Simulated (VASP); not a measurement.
These are PBE GGA, VASP's PBE PAW potentials (set 64) (plane waves; VASP 6.6.1) values and carry that method's errors.

A VASP calculation is set up with these files.

### INCAR
```
! general
SYSTEM  = HfS2 monolayer
PREC    = Normal
ENCUT   = 400
LREAL   = .FALSE.
LASPH   = .TRUE.

! electronic loop
EDIFF   = 1E-6
NELM    = 100
NELMIN  = 4
ALGO    = Normal
LMAXMIX = 6

! smearing
ISMEAR  = 0
SIGMA   = 0.05

! functional
GGA     = PE

! output
LWAVE   = .TRUE.
LCHARG  = .FALSE.
LORBIT  = 11
LVHAR   = .TRUE.
```

**POSCAR**
```
HfS2 monolayer
1
    3.6387604656    -0.0000000000    -0.0000000000
   -1.8193802327     3.1512588792     0.0000000000
   -0.0000000000     0.0000000000    21.5334709994
S Hf
2 1
Direct
  0.6666670000   0.3333330000   0.4328351568
  0.3333330000   0.6666670000   0.5671648432
  0.0000000000   1.0000000000   0.5000000000
```

File KPOINTS:
```
kpoints
0
Gamma
 12 12 1
0 0 0
```

POTCAR, in this order: S Hf_pv (PBE.64 set). Program: vasp_std. Read from the step before: WAVECAR.

What VASP printed:

OUTCAR:
```
 ion  position               nearest neighbor table
   1  0.667  0.333  0.433-   3 2.55   3 2.55   3 2.55
   2  0.333  0.667  0.567-   3 2.55   3 2.55   3 2.55
   3  0.000  0.000  0.500-   1 2.55   2 2.55   2 2.55   1 2.55   1 2.55   2 2.55
  LATTYP: Found a hexagonal cell.
 ALAT       =     3.6387604656
 C/A-ratio  =     5.9178039343
 Subroutine PRICEL returns:
 Original cell was already a primitive cell.
 Subroutine GETGRP returns: Found 12 space group operations
The static configuration has the point symmetry D_3d.
The dynamic configuration has the point symmetry D_3d.
 Subroutine INISYM returns: Found 12 space group operations
 Subroutine IBZKPT returns following result:
 Found     19 irreducible k-points:

 Following reciprocal coordinates:
            Coordinates               Weight
  0.000000  0.000000  0.000000      1.000000
  0.083333  0.000000  0.000000      6.000000
  0.166667  0.000000  0.000000      6.000000
  0.250000  0.000000  0.000000      6.000000
  0.333333  0.000000  0.000000      6.000000
  0.416667 -0.000000  0.000000      6.000000
  0.500000  0.000000  0.000000      3.000000
  0.083333  0.083333  0.000000      6.000000
  0.166667  0.083333  0.000000     12.000000
  0.250000  0.083333  0.000000     12.000000
  0.333333  0.083333  0.000000     12.000000
  0.416667  0.083333  0.000000     12.000000
  0.166667  0.166667  0.000000      6.000000
  0.250000  0.166667  0.000000     12.000000
  0.333333  0.166667  0.000000     12.000000
  0.416667  0.166667  0.000000      6.000000
  0.250000  0.250000  0.000000      6.000000
  0.333333  0.250000  0.000000     12.000000
  0.333333  0.333333  0.000000      2.000000
   k-points           NKPTS =     19   k-points in BZ     NKDIM =     19   number of bands    NBANDS=     15
   number of dos      NEDOS =    301   number of ions     NIONS =      3
   total plane-waves  NPLWV =  34992
...
```

File OSZICAR:
```
       N       E                     dE             d eps       ncg     rms          rms(c)
DAV:   1    -0.229225020476E+02   -0.22923E+02   -0.69342E-04   591   0.488E-01    0.171E-03
DAV:   2    -0.229225019940E+02    0.53629E-07   -0.16427E-08   502   0.140E-03    0.105E-03
DAV:   3    -0.229225020789E+02   -0.84885E-07   -0.73554E-09   327   0.120E-03    0.912E-05
DAV:   4    -0.229225020798E+02   -0.95179E-09   -0.11523E-09   306   0.335E-04
   1 F= -.22922502E+02 E0= -.22922502E+02  d E =-.369320E-15
```

File OUTCAR:
```
------------------------ aborting loop because EDIFF is reached ----------------------------------------
  FORCE on cell =-STRESS in cart. coord.  units (eV):
  Direction    XX          YY          ZZ          XY          YZ          ZX
  --------------------------------------------------------------------------------------
  Total        0.0980525      0.0980525     -0.0042005      0.0000000      0.0000000     -0.0000000
  in kB        0.6362352      0.6362352     -0.0272558      0.0000000      0.0000000     -0.0000000
  external PRESSURE =       0.4150715 kB  Pullay stress =       0.0000000 kB
  volume of cell :      246.92
      direct lattice vectors                 reciprocal lattice vectors
     3.638760466  0.000000000  0.000000000     0.274818859  0.158666748  0.000000000
    -1.819380233  3.151258879  0.000000000     0.000000000  0.317333497  0.000000000
     0.000000000  0.000000000 21.533470999     0.000000000  0.000000000  0.046439332
  FREE ENERGIE OF THE ION-ELECTRON SYSTEM (eV)
  ---------------------------------------------------
  free  energy   TOTEN  =       -22.9225020798 eV

  energy  without entropy=      -22.9225020798  energy(sigma->0) =      -22.92250208

 total charge

# of ion       s       p       d       tot
------------------------------------------
    1        1.341   2.427   0.000   3.768
    2        1.341   2.427   0.000   3.768
    3        0.310   6.518   1.420   8.248
--------------------------------------------------
tot          2.992  11.373   1.420  15.785
```
(Selected blocks of OUTCAR.)

OUTCAR:
```
 val. band max:       -3.7989990464   @ k =   0.0000   0.0000   0.0000

 cond. band min:      -2.5038359930   @ k =   0.5000   0.0000   0.0000


 Fermi energy:        -3.5358928717

 k-point     1 :       0.0000    0.0000    0.0000
  band No.  band energies     occupation
      1     -34.4575      2.00000
      2     -34.3470      2.00000
      3     -34.3470      2.00000
      4     -16.5853      2.00000
      5     -15.1981      2.00000
      6      -7.8278      2.00000
      7      -6.3879      2.00000
      8      -6.3879      2.00000
      9      -4.6604      2.00000
     10      -3.7990      2.00000
     11      -3.7990      2.00000
     12      -1.7123      0.00000
     13      -1.7123      0.00000
     14      -0.9800      0.00000
     15       1.5429      0.00000

 k-point     2 :       0.0833    0.0000    0.0000
  band No.  band energies     occupation
      1     -34.4551      2.00000
      2     -34.3596      2.00000
      3     -34.3498      2.00000
      4     -16.5059      2.00000
      5     -15.2036      2.00000
      6      -7.7403      2.00000
      7      -6.5618      2.00000
      8      -6.3462      2.00000
      9      -4.4936      2.00000
     10      -4.3008      2.00000
     11      -3.9948      2.00000
     12      -1.6866      0.00000
     13      -1.4643      0.00000
     14      -0.8219      0.00000
     15       1.4760      0.00000

 k-point     3 :       0.1667    0.0000    0.0000
  band No.  band energies     occupation
      1     -34.4485      2.00000
      2     -34.3941      2.00000
      3     -34.3576      2.00000
      4     -16.2827      2.00000
      5     -15.2176      2.00000
      6      -7.5068      2.00000
      7      -6.8690      2.00000
      8      -6.2437      2.00000
      9      -5.2864      2.00000
     10      -4.3695      2.00000
     11      -4.2633      2.00000
     12      -1.8411      0.00000
     13      -0.9511      0.00000
     14      -0.4596      0.00000
     15       1.1151      0.00000
...
```

Unless said otherwise, spin-orbit coupling is left out, though it shifts the bands of the heavy elements here.

The cell is a sheet with vacuum, built from HfS2 (1T layered).
